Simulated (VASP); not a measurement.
These are exact exchange on PBE orbitals, VASP's PBE PAW potentials (set 64) (plane waves; VASP) values and carry that method's errors.

Input for VASP

### KPOINTS
```
Automatic mesh
0
Gamma
4 4 4
0 0 0
```

### POSCAR
```
LiH
1.0
  0.0000000000   2.0124290000   2.0124290000
  2.0124290000   0.0000000000   2.0124290000
  2.0124290000   2.0124290000   0.0000000000
Li H
1 1
Cartesian
  0.0000000000   0.0000000000   0.0000000000
  2.0124290000   2.0124290000   2.0124290000
```

### INCAR
```
SYSTEM = LiH
PREC = Normal
ENCUT = 500
EDIFF = 1E-8
NELM = 1
ALGO = Eigenval
LREAL = .FALSE.
LASPH = .TRUE.
ISMEAR = 0
SIGMA = 0.01
GGA = PE
LWAVE = .FALSE.
LCHARG = .FALSE.
AEXX = 1.0
ALDAC = 0.0
AGGAC = 0.0
LHFCALC = .TRUE.
PRECFOCK = Normal
ISYM = 3
```

POTCAR, in this order: Li_sv_GW H_GW (PBE.64 set). Program: vasp_std. Read from the step before: WAVECAR.

What VASP printed:

OUTCAR:
```
 ion  position               nearest neighbor table
   1  0.000  0.000  0.000-
   2  0.500  0.500  0.500-
  LATTYP: Found a face centered cubic cell.
 ALAT       =     4.0248580000
 Subroutine PRICEL returns:
 Original cell was already a primitive cell.
 Subroutine GETGRP returns: Found 48 space group operations
The static configuration has the point symmetry O_h .
The dynamic configuration has the point symmetry O_h .
 Subroutine INISYM returns: Found 48 space group operations
 Subroutine IBZKPT returns following result:
 Found      8 irreducible k-points:

 Following reciprocal coordinates:
            Coordinates               Weight
  0.000000  0.000000  0.000000      1.000000
  0.250000  0.000000  0.000000      8.000000
  0.500000  0.000000  0.000000      4.000000
  0.250000  0.250000  0.000000      6.000000
  0.500000  0.250000  0.000000     24.000000
 -0.250000  0.250000  0.000000     12.000000
  0.500000  0.500000  0.000000      3.000000
 -0.250000  0.500000  0.250000      6.000000
 Subroutine IBZKPT_HF returns following result:
...
```

**OSZICAR**
```
       N       E                     dE             d eps       ncg     rms          rms(c)
EIG:   1    -0.112978074343E+02   -0.11298E+02    0.00000E+00     0   0.000E+00
   1 F= -.11297807E+02 E0= -.11297807E+02  d E =-.349160-157
```

**OUTCAR**
```
------------------------ aborting loop because EDIFF is reached ----------------------------------------
  volume of cell :       16.30
      direct lattice vectors                 reciprocal lattice vectors
     0.000000000  2.012429000  2.012429000    -0.248455970  0.248455970  0.248455970
     2.012429000  0.000000000  2.012429000     0.248455970 -0.248455970  0.248455970
     2.012429000  2.012429000  0.000000000     0.248455970  0.248455970 -0.248455970
  FREE ENERGIE OF THE ION-ELECTRON SYSTEM (eV)
  ---------------------------------------------------
  free  energy   TOTEN  =       -11.2978074343 eV

  energy  without entropy=      -11.2978074343  energy(sigma->0) =      -11.29780743

  exchange ACFDT corr.  =         0.00000000  see jH, gK, PRB 81, 115126
```
(Selected blocks of OUTCAR.)

OUTCAR:
```
 val. band max:       -4.0790213508   @ k =   0.5000   0.5000   0.0000

 cond. band min:       6.6575081188   @ k =   0.5000   0.5000   0.0000


 Fermi energy:        -0.3076651851

 k-point     1 :       0.0000    0.0000    0.0000
  band No.  band energies     occupation
      1     -60.5589      2.00000
      2     -11.7454      2.00000
      3      22.5622      0.00000
      4      23.7960      0.00000
      5      23.7960      0.00000
      6      23.7960      0.00000

 k-point     2 :       0.2500    0.0000    0.0000
  band No.  band energies     occupation
      1     -60.5281      2.00000
      2     -10.0736      2.00000
      3      14.5244      0.00000
      4      21.0396      0.00000
      5      22.3493      0.00000
      6      22.3493      0.00000

 k-point     3 :       0.5000    0.0000    0.0000
  band No.  band energies     occupation
      1     -60.4966      2.00000
      2      -7.4912      2.00000
      3       8.7597      0.00000
      4      19.4332      0.00000
      5      22.2574      0.00000
      6      22.2574      0.00000

 k-point     4 :       0.2500    0.2500    0.0000
  band No.  band energies     occupation
      1     -60.5212      2.00000
      2      -9.3325      2.00000
      3      15.5040      0.00000
      4      18.3520      0.00000
      5      18.3520      0.00000
      6      21.4486      0.00000

 k-point     5 :       0.5000    0.2500    0.0000
  band No.  band energies     occupation
      1     -60.4932      2.00000
      2      -6.1311      2.00000
      3       9.4568      0.00000
      4      13.6141      0.00000
      5      17.7644      0.00000
      6      21.9706      0.00000

 k-point     6 :      -0.2500    0.2500    0.0000
  band No.  band energies     occupation
      1     -60.5008      2.00000
      2      -7.4844      2.00000
      3      12.0958      0.00000
      4      12.7696      0.00000
      5      20.8206      0.00000
      6      21.6450      0.00000
...
```

The energy is the exact-exchange energy on fixed PBE orbitals and holds no correlation energy.

The compound is LiH in the rock salt structure. This cell is one point of a volume scan, at 0.96 of the reference volume. The k-mesh is coarse (spacing up to 0.68 per Å, 2π included), so the numbers may not be converged in it.
